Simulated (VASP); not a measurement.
# A slab model of the (1 0 1) face of SrLi2SnS4, part 2 of 5

Aim: model the (1 0 1) face of SrLi2SnS4 by a slab and find how far its highest filled level lies below the vacuum. The start is a cell from a database of measured crystal structures.

VASP 6.6.1, plane waves and PAW; the level of theory is named at each step.

So far. Step 2 (The bulk reference): Energy at zero smearing: -37.85879 eV.

## 3. Surface relaxation

This step: PBE with D3(BJ); plane waves and PAW (Li, S, Sr_sv, Sn) (VASP 6.6.1).

System of this step: SrLi2SnS4. The cell holds 24 atoms: 6 Li, 12 S, 3 Sr and 3 Sn. Cell: a = 6.152 Å, b = 6.152 Å, c = 29.195 Å, α = 90.0°, β = 90.0°, γ = 65.5°. It derives from SrLi2SnS4. The (1 0 1) slab of SrLi2SnS4, cut from the database cell. Vacuum lies along c.

The free atoms relax, while those held by selective dynamics keep their cut positions.

Input file INCAR:

```
SYSTEM = SrLi2SnS4
PREC = Normal
ENCUT = 300
EDIFF = 1E-05
NELM = 120
ISMEAR = 0
SIGMA = 0.05
LREAL = Auto
ALGO = Fast
GGA = PE
IVDW = 12
NBANDS = 84
LORBIT = 11
LWAVE = .FALSE.
LCHARG = .FALSE.
NCORE = 4
LASPH = .TRUE.
IBRION = 2
NSW = 40
ISIF = 2
EDIFFG = -0.03
POTIM = 0.4
MAXMIX = 40
IDIPOL = 3
LDIPOL = .TRUE.
DIPOL = 0.5 0.5 0.508
```

Input file POSCAR:

```
SrLi2SnS4
1.0
    6.1518144884      0.0000000000      0.0000000000
    2.5478143123      5.5994163741      0.0000000000
    0.0000000000      0.0000000000     29.1946039690
Li S Sr Sn
6 12 3 3
Selective dynamics
Direct
    0.3535676400      0.3535676400      0.2568967900  F F F
    0.0607029300      0.0607029300      0.3441788400  F F F
    0.7678382100      0.7678382100      0.4314608900  F F F
    0.4749735000      0.4749735000      0.5187429500  T T T
    0.1821087800      0.1821087800      0.6060250000  T T T
    0.8892440700      0.8892440700      0.6933070500  T T T
    0.1918294200      0.7786294200      0.2792305200  F F F
    0.6356411500      0.2224411500      0.3218451100  F F F
    0.0217233900      0.4349233900      0.3816647400  F F F
    0.3936177500      0.8068177500      0.3939750000  F F F
    0.6060999900      0.1928999900      0.4537946300  F F F
    0.0499117200      0.6367117200      0.4964092200  F F F
    0.4359939600      0.8491939600      0.5562288400  T T T
    0.8078883200      0.2210883200      0.5685391100  T T T
    0.0203705600      0.6071705600      0.6283587300  T T T
    0.4641822900      0.0509822900      0.6709733200  T T T
    0.8502645300      0.2634645300      0.7307929500  T T T
    0.2221588900      0.6353588900      0.7431032100  T T T
    0.7071352800      0.7071352800      0.3005378200  F F F
    0.1214058500      0.1214058500      0.4751019200  F F F
    0.5356764200      0.5356764200      0.6496660300  T T T
    0.4142705700      0.4142705700      0.3878198700  F F F
    0.8285411400      0.8285411400      0.5623839700  T T T
    0.2428117100      0.2428117100      0.7369480800  T T T
```

Input file KPOINTS:

```
Automatic mesh
0
Gamma
3 3 1
0 0 0
```

Potentials, in the order of the species: Li, S, Sr_sv and Sn (PBE family, release 64).

Started as:

```bash
$ mpirun -np 4 vasp_std
```

Log:

```text
[banner, memory and clock lines left out]
running    4 mpi-ranks, on    1 nodes
[...]
LDA part: xc-table for (Slater+PW92), standard interpolation
 POSCAR, INCAR and KPOINTS ok, starting setup
[...]
entering main loop
       N       E                     dE             d eps       ncg     rms          rms(c)
DAV:   1     0.678133569517E+03    0.67813E+03   -0.35051E+04   896   0.733E+02
DAV:   2    -0.149885626876E+02   -0.69312E+03   -0.67082E+03  1096   0.203E+02
DAV:   3    -0.105894042544E+03   -0.90905E+02   -0.90115E+02  1096   0.702E+01
DAV:   4    -0.109889624862E+03   -0.39956E+01   -0.39797E+01  1144   0.169E+01
[...]
RMM:  27    -0.102688745401E+03    0.30199E-02   -0.24963E-03  1236   0.730E-02    0.400E-02
RMM:  28    -0.102688190866E+03    0.55454E-03   -0.71899E-04  1244   0.447E-02    0.254E-02
RMM:  29    -0.102687767342E+03    0.42352E-03   -0.11363E-03  1221   0.501E-02    0.141E-02
WARNING in EDDRMM: call to ZHEGV failed, returncode =   8  4     29
RMM:  30    -0.102687830406E+03   -0.63064E-04   -0.19267E-04  1259   0.282E-02    0.136E-02
RMM:  31    -0.102687859430E+03   -0.29024E-04   -0.68991E-05   814   0.158E-02    0.908E-03
RMM:  32    -0.102687901040E+03   -0.41610E-04   -0.61065E-05   913   0.137E-02    0.917E-03
RMM:  33    -0.102687902156E+03   -0.11161E-05   -0.20125E-05   649   0.995E-03
   1 F= -.10843938E+03 E0= -.10843938E+03  d E =-.108439E+03
[... from here on, the cycles between the ionic steps are left out ...]
   2 F= -.10856479E+03 E0= -.10856479E+03  d E =-.125413E+00
[...]
WARNING in EDDRMM: call to ZHEGV failed, returncode =   8  4     34
[...]
|     The electronic self-consistency was not achieved in the given           |
   4 F= -.10868608E+03 E0= -.10868608E+03  d E =-.246694E+00
[...]
WARNING in EDDRMM: call to ZHEGV failed, returncode =   8  4     15
   7 F= -.10878140E+03 E0= -.10878140E+03  d E =-.953268E-01
  10 F= -.10887460E+03 E0= -.10887460E+03  d E =-.360083E-01
  13 F= -.10889565E+03 E0= -.10889565E+03  d E =-.157596E-01
  16 F= -.10890717E+03 E0= -.10890717E+03  d E =-.359272E-02
  19 F= -.10891133E+03 E0= -.10891133E+03  d E =-.350262E-02
  22 F= -.10891729E+03 E0= -.10891729E+03  d E =-.136774E-02
  25 F= -.10891815E+03 E0= -.10891815E+03  d E =-.814065E-03
  28 F= -.10891935E+03 E0= -.10891935E+03  d E =-.445343E-03
  31 F= -.10891976E+03 E0= -.10891976E+03  d E =-.408925E-03
  34 F= -.10892019E+03 E0= -.10892019E+03  d E =-.160421E-03
  37 F= -.10892093E+03 E0= -.10892093E+03  d E =-.394656E-03
  39 F= -.10892120E+03 E0= -.10892120E+03  d E =-.227807E-03
  40 F= -.10892155E+03 E0= -.10892155E+03  d E =-.570159E-03
[...]
```

Wall time 15 min (4 MPI ranks of Intel Xeon 6975P-C (Granite Rapids), shared host); peak memory 0.89 GiB.

From OUTCAR (step 3):

```text
 Edisp (eV)   -5.77565

 dipolmoment           0.000000      0.000000      0.433419 electrons x Angstroem

 k-point     1 :       0.0000    0.0000    0.0000
  band No.  band energies     occupation
    ...
     56      -1.6059      2.00000
     57      -1.5003      2.00000
     58      -1.2947      2.00000
     59      -1.1969      2.00000
     60      -0.9055      2.00000
     61       0.9634      0.00000
     62       1.0711      0.00000
     63       1.2759      0.00000
     64       1.7474      0.00000
     65       2.1889      0.00000
    ...

 Edisp (eV)   -5.77675

  Total      -2.89260    -2.12880    -1.23934    -2.00634    -0.34404    -0.61952
  in kB      -4.60841    -3.39154    -1.97448    -3.19645    -0.54812    -0.98699
  external pressure =       -3.32 kB  Pullay stress =        0.00 kB

 POSITION                                       TOTAL-FORCE (eV/Angst)
 -----------------------------------------------------------------------------------
      3.07591      1.97977      7.50000         0.232178      0.662069      0.757916
      0.52809      0.33990     10.04816         0.000863     -0.284305     -0.115709
      6.67991      4.29945     12.59633        -0.032098     -0.001548      0.005938
      4.12827      2.66282     15.12892        -0.000945      0.004282     -0.004589
      1.60288      1.00967     17.64353        -0.005848      0.001717     -0.002123
      7.75787      4.97289     20.41414         0.009529      0.017960     -0.002008
      3.16390      4.35987      8.15202        -0.105665     -0.301416     -0.740781
      4.47709      1.24554      9.39614         0.319627     -0.664931     -0.922747
      1.24174      2.43532     11.14255        -0.615902     -0.007554     -0.027428
      4.47709      4.51771     11.50194         0.336866      0.417183      0.206308
      4.22009      1.08013     13.24835         0.134787     -0.273993      0.339517
      1.92927      3.56521     14.49247         0.033709     -0.094294     -0.108515
      4.79675      4.75000     16.21636        -0.011414      0.006812      0.006939
      5.54340      1.27691     16.58929         0.008913      0.014967      0.008922
[...]
-----------------------------------------------------------------------------------
    total drift:                               -0.008189      0.014986     -0.023356

  FREE ENERGIE OF THE ION-ELECTRON SYSTEM (eV)
  ---------------------------------------------------
  free  energy   TOTEN  =      -108.9215464235 eV

  energy  without entropy=     -108.9215464235  energy(sigma->0) =     -108.92154642

 vacuum level on the upper side and lower side of the slab         4.973         2.624

[... 18 further parts left out ...]
[key lines of the parts left out:]
E-fermi :  -0.5614
```

Relaxation path (22 of 40):

```
step  energy less that of the first step (eV)  largest force (eV/Å)
   1                                   0.0000                1.4159
   3                                  -0.1488                1.0078
   5                                  -0.2671                0.8979
   7                                  -0.3420                0.8953
   8                                  -0.3958                0.4743
  10                                  -0.4352                0.2561
  12                                  -0.4545                0.1528
  14                                  -0.4625                0.1256
  16                                  -0.4678                0.1148
  18                                  -0.4710                0.0994
  20                                  -0.4738                0.0850
  21                                  -0.4765                0.0931
  23                                  -0.4780                0.1036
  25                                  -0.4788                0.0711
  27                                  -0.4795                0.0715
  29                                  -0.4800                0.0597
  31                                  -0.4804                0.0447
  33                                  -0.4806                0.0548
  34                                  -0.4808                0.0462
  36                                  -0.4815                0.0314
  38                                  -0.4816                0.0616
  40                                  -0.4822                0.0584
```

The atoms that moved most (Å):

```
atom      dx      dy      dz  length
Sn24  -0.221   0.331  -0.467   0.614
 Li6   0.022  -0.006   0.173   0.175
 S18   0.142  -0.015  -0.039   0.148
 S17  -0.125   0.020   0.056   0.138
 S16   0.030  -0.066  -0.052   0.089
 S13  -0.049  -0.005  -0.023   0.054
 Li5   0.019  -0.010  -0.049   0.053
 S15   0.012  -0.004   0.049   0.050
```

The relaxed structure:

```
Li S Sr Sn
1.0
     6.15181    0.00000    0.00000
     2.54781    5.59942    0.00000
     0.00000    0.00000   29.19460
Li S Sr Sn
6 12 3 3
Direct
  0.35357 0.35357 0.25690
  0.06070 0.06070 0.34418
  0.76784 0.76784 0.43146
  0.47411 0.47555 0.51821
  0.18587 0.18032 0.60434
  0.89326 0.88811 0.69924
  0.19183 0.77863 0.27923
  0.63564 0.22244 0.32185
  0.02172 0.43492 0.38166
  0.39362 0.80682 0.39397
  0.60610 0.19290 0.45379
  0.04991 0.63671 0.49641
  0.42840 0.84830 0.55546
  0.80665 0.22804 0.56823
  0.02259 0.60642 0.63003
  0.47400 0.03918 0.66921
  0.82841 0.26709 0.73270
  0.24644 0.63263 0.74177
  0.70714 0.70714 0.30054
  0.12141 0.12141 0.47510
  0.54154 0.53210 0.65094
  0.41427 0.41427 0.38782
  0.82361 0.83163 0.56297
  0.18236 0.30185 0.72094
```

The run used up its steps with a largest force of 0.06 eV/Å at its last finished step, so it is continued.

(Continued in part 3 of 5.)

[Lines on the potential files, build, host, timing and source positions are cut from VASP's logs without a mark.]

[Logs are printed without paths, hosts, clocks, repeated set-up lines and the standing remarks that a program may print on its own settings, such as how far it seeks lower states.]

[Hosts, paths, dates, database ids (printed as entryN), source tags and the programs' standing remarks are cut or masked in the printed files.]

[In band tables of VASP the shares of atoms and orbitals are scaled to a sum of 1 inside the atoms' spheres.]

[Runs that stopped without an error message from VASP are left out.]
